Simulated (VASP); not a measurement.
Output of a VASP run:

File OSZICAR:
```
       N       E                     dE             d eps       ncg     rms          rms(c)
DAV:   1     0.547245747438E+02    0.54725E+02   -0.71423E+03  3504   0.141E+03
DAV:   2    -0.105457429409E+02   -0.65270E+02   -0.62947E+02  3312   0.299E+02
DAV:   3    -0.114321643566E+02   -0.88642E+00   -0.88077E+00  3468   0.431E+01
DAV:   4    -0.114382187234E+02   -0.60544E-02   -0.60541E-02  3572   0.343E+00
DAV:   5    -0.114383129353E+02   -0.94212E-04   -0.94211E-04  3532   0.424E-01    0.150E+01
DAV:   6    -0.964426328230E+01    0.17940E+01   -0.78215E+00  3368   0.524E+01    0.171E+00
DAV:   7    -0.960519527270E+01    0.39068E-01   -0.15243E-01  3400   0.709E+00    0.865E-01
DAV:   8    -0.959193567816E+01    0.13260E-01   -0.56333E-03  3554   0.110E+00    0.172E-01
DAV:   9    -0.959179679259E+01    0.13889E-03   -0.12236E-03  3376   0.655E-01    0.307E-02
DAV:  10    -0.959179870622E+01   -0.19136E-05   -0.71979E-06  3458   0.352E-02    0.920E-03
DAV:  11    -0.959179227422E+01    0.64320E-05   -0.59217E-07  1980   0.126E-02    0.920E-04
DAV:  12    -0.959179266764E+01   -0.39343E-06   -0.48374E-08  1694   0.411E-03
   1 F= -.95917927E+01 E0= -.95922050E+01  d E =-.959179E+01
       N       E                     dE             d eps       ncg     rms          rms(c)
DAV:   1    -0.959495865559E+01   -0.31664E-02   -0.41425E-02  3330   0.424E+00    0.498E-01
DAV:   2    -0.959189339042E+01    0.30653E-02   -0.13670E-02  3342   0.215E+00    0.102E-01
DAV:   3    -0.959178250511E+01    0.11089E-03   -0.36277E-04  3346   0.355E-01    0.461E-02
DAV:   4    -0.959176311425E+01    0.19391E-04   -0.36664E-05  3460   0.794E-02    0.532E-03
DAV:   5    -0.959176304212E+01    0.72131E-07   -0.46813E-07  2140   0.927E-03
   2 F= -.95917630E+01 E0= -.95921780E+01  d E =0.296255E-04
       N       E                     dE             d eps       ncg     rms          rms(c)
DAV:   1    -0.959326579442E+01   -0.15027E-02   -0.18733E-02  3330   0.286E+00    0.335E-01
DAV:   2    -0.959190323172E+01    0.13626E-02   -0.63703E-03  3340   0.146E+00    0.707E-02
DAV:   3    -0.959182276336E+01    0.80468E-04   -0.19301E-04  3332   0.259E-01    0.305E-02
DAV:   4    -0.959180833052E+01    0.14433E-04   -0.18285E-05  3450   0.584E-02    0.311E-03
DAV:   5    -0.959180813723E+01    0.19329E-06   -0.19455E-07  1784   0.709E-03
   3 F= -.95918081E+01 E0= -.95922214E+01  d E =-.154696E-04
```

**OUTCAR**
```
------------------------ aborting loop because EDIFF is reached ----------------------------------------
  FORCE on cell =-STRESS in cart. coord.  units (eV):
  Direction    XX          YY          ZZ          XY          YZ          ZX
  --------------------------------------------------------------------------------------
  Total        0.0038913      0.0038913      0.0038913      0.0000000      0.0000000     -0.0000000
  in kB        0.6038626      0.6038626      0.6038626      0.0000000      0.0000000     -0.0000000
  external PRESSURE =       0.6038626 kB  Pullay stress =       0.0000000 kB
  volume of cell :       10.32
      direct lattice vectors                 reciprocal lattice vectors
    -1.371726811  1.371726811  1.371726811     0.000000000  0.364504066  0.364504066
     1.371726811 -1.371726811  1.371726811     0.364504066  0.000000000  0.364504066
     1.371726811  1.371726811 -1.371726811     0.364504066  0.364504066  0.000000000
 POSITION                                       TOTAL-FORCE (eV/Angst)
 -----------------------------------------------------------------------------------
      0.00000      0.00000      0.00000        -0.000000      0.000000     -0.000000
 -----------------------------------------------------------------------------------
    total drift:                                0.000000      0.000000     -0.000000
  FREE ENERGIE OF THE ION-ELECTRON SYSTEM (eV)
  ---------------------------------------------------
  free  energy   TOTEN  =        -9.5918081372 eV

  energy  without entropy=       -9.5930479509  energy(sigma->0) =       -9.59222141

 reached required accuracy - stopping structural energy minimisation
```
(Selected blocks of OUTCAR.)

### POSCAR
```
Mn
1
   -1.3722409734     1.3722409734     1.3722409734
    1.3722409734    -1.3722409734     1.3722409734
    1.3722409734     1.3722409734    -1.3722409734
Mn
1
Direct
  0.0000000000   0.0000000000   0.0000000000
```

### Question
Write an INCAR and KPOINTS that could have produced this output.

### Answer
One answer among several that fit: the input of the run itself, PBEsol GGA, plane waves, VASP's PBE PAW potentials (set 64).

KPOINTS:
```
kpoints
0
gamma
17 17 17
```

### INCAR
```
SYSTEM = Mn
PREC = Accurate; ENCUT = 400; LREAL = .FALSE.
LASPH = .TRUE.
EDIFF = 1E-6; NELM = 100; ALGO = Normal
LMAXMIX = 4
ISMEAR = 1; SIGMA = 0.1
GGA = PS
IBRION = 2; NSW = 60; ISIF = 3
EDIFFG = -0.01
LWAVE = .FALSE.; LCHARG = .FALSE.
```

POTCAR, in this order: Mn_pv (PBE.64 set). Program: vasp_std.

The structure was generated: Mn was put into the bcc type (Im-3m), which need not be its known phase. This run relaxes it. Symmetry was kept, so distortions that lower it aren't found. The start is the result of an earlier pass. The run is not spin-polarised, so no magnetic state was tried.
